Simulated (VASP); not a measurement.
Consider the following.

```
CeO2
1.0
    0.00000     2.68090     2.68090
    2.68090     0.00000     2.68090
    2.68090     2.68090     0.00000
Ce O
1 2
Direct
  0.00000   0.00000   0.00000
  0.25000   0.25000   0.25000
  0.75000   0.75000   0.75000
```

Level of theory: LDA (Ceperley-Alder, Perdew-Zunger), VASP's LDA PAW potentials (set 64) (plane waves; VASP 6.6.1). Settings: 600 eV cut-off, 10×10×10 Γ-centred mesh, Gaussian smearing of 0.050 eV, potentials Ce O.

Each row applies one change to this cell, which was relaxed at other settings and keeps the small stress of the first row; at a fixed cut-off the stress holds a Pulay part, so it need not integrate to ΔE exactly. Stress is in GPa, positive when the cell is compressed; gaps are those on the k-mesh, and 0.00 means metallic.

```json
[
 {"change": "none", "ΔE (meV/atom)": "0.0", "σxx": "0.03", "σyy": "0.03", "σzz": "0.03", "largest shear component, with its sign (GPa)": "0.00", "largest force (eV/Å)": "0.000", "gap (eV)": "1.96"},
 {"change": "biaxial strain of +0.5 % in the xy plane", "ΔE (meV/atom)": "0.7", "σxx": "-2.43", "σyy": "-2.43", "σzz": "-1.19", "largest shear component, with its sign (GPa)": "0.00", "largest force (eV/Å)": "0.000", "gap (eV)": "1.93"},
 {"change": "biaxial strain of -0.5 % in the xy plane", "ΔE (meV/atom)": "1.3", "σxx": "2.52", "σyy": "2.52", "σzz": "1.24", "largest shear component, with its sign (GPa)": "0.00", "largest force (eV/Å)": "0.000", "gap (eV)": "1.99"},
 {"change": "biaxial strain of +1.0 % in the xy plane", "ΔE (meV/atom)": "3.3", "σxx": "-4.73", "σyy": "-4.73", "σzz": "-2.28", "largest shear component, with its sign (GPa)": "0.00", "largest force (eV/Å)": "0.000", "gap (eV)": "1.90"},
 {"change": "biaxial strain of -1.0 % in the xy plane", "ΔE (meV/atom)": "4.6", "σxx": "5.14", "σyy": "5.14", "σzz": "2.56", "largest shear component, with its sign (GPa)": "0.00", "largest force (eV/Å)": "0.000", "gap (eV)": "2.01"},
 {"change": "biaxial strain of +1.5 % in the xy plane", "ΔE (meV/atom)": "7.8", "σxx": "-6.97", "σyy": "-6.97", "σzz": "-3.34", "largest shear component, with its sign (GPa)": "0.00", "largest force (eV/Å)": "0.000", "gap (eV)": "1.87"},
 {"change": "biaxial strain of -1.5 % in the xy plane", "ΔE (meV/atom)": "10.0", "σxx": "7.89", "σyy": "7.89", "σzz": "3.98", "largest shear component, with its sign (GPa)": "0.00", "largest force (eV/Å)": "0.000", "gap (eV)": "2.04"},
 {"change": "biaxial strain of +2.0 % in the xy plane", "ΔE (meV/atom)": "14.0", "σxx": "-9.05", "σyy": "-9.05", "σzz": "-4.28", "largest shear component, with its sign (GPa)": "0.00", "largest force (eV/Å)": "0.000", "gap (eV)": "1.83"},
 {"change": "biaxial strain of -2.0 % in the xy plane", "ΔE (meV/atom)": "[?]", "σxx": "[?]", "σyy": "[?]", "σzz": "[?]", "largest shear component, with its sign (GPa)": "[?]", "largest force (eV/Å)": "[?]", "gap (eV)": "[?]"},
 {"change": "biaxial strain of +2.5 % in the xy plane", "ΔE (meV/atom)": "22.0", "σxx": "-11.07", "σyy": "-11.07", "σzz": "-5.19", "largest shear component, with its sign (GPa)": "0.00", "largest force (eV/Å)": "0.000", "gap (eV)": "1.79"},
 {"change": "biaxial strain of -2.5 % in the xy plane", "ΔE (meV/atom)": "27.5", "σxx": "13.76", "σyy": "13.76", "σzz": "7.10", "largest shear component, with its sign (GPa)": "0.00", "largest force (eV/Å)": "0.000", "gap (eV)": "2.08"},
 {"change": "biaxial strain of +3.0 % in the xy plane", "ΔE (meV/atom)": "[?]", "σxx": "[?]", "σyy": "[?]", "σzz": "[?]", "largest shear component, with its sign (GPa)": "[?]", "largest force (eV/Å)": "[?]", "gap (eV)": "[?]"},
 {"change": "biaxial strain of -3.0 % in the xy plane", "ΔE (meV/atom)": "39.8", "σxx": "16.94", "σyy": "16.94", "σzz": "8.86", "largest shear component, with its sign (GPa)": "0.00", "largest force (eV/Å)": "0.000", "gap (eV)": "2.10"}
]
```

Problem. Fill in the missing entries.

Solution. 
- biaxial strain of -2.0 % in the xy plane, ΔE (meV/atom): 17.7
- biaxial strain of -2.0 % in the xy plane, σxx: 10.73
- biaxial strain of -2.0 % in the xy plane, σyy: 10.73
- biaxial strain of -2.0 % in the xy plane, σzz: 5.45
- biaxial strain of -2.0 % in the xy plane, largest shear component, with its sign (GPa): 0.00
- biaxial strain of -2.0 % in the xy plane, largest force (eV/Å): 0.000
- biaxial strain of -2.0 % in the xy plane, gap (eV): 2.07
- biaxial strain of +3.0 % in the xy plane, ΔE (meV/atom): 31.6
- biaxial strain of +3.0 % in the xy plane, σxx: -12.96
- biaxial strain of +3.0 % in the xy plane, σyy: -12.96
- biaxial strain of +3.0 % in the xy plane, σzz: -6.00
- biaxial strain of +3.0 % in the xy plane, largest shear component, with its sign (GPa): 0.00
- biaxial strain of +3.0 % in the xy plane, largest force (eV/Å): 0.000
- biaxial strain of +3.0 % in the xy plane, gap (eV): 1.76

Failed runs are left out, and for metals the shear rows, which the mesh's noise covers.

The compound is CeO2 in the fluorite structure. The run is not spin-polarised, so no magnetic state was tried.
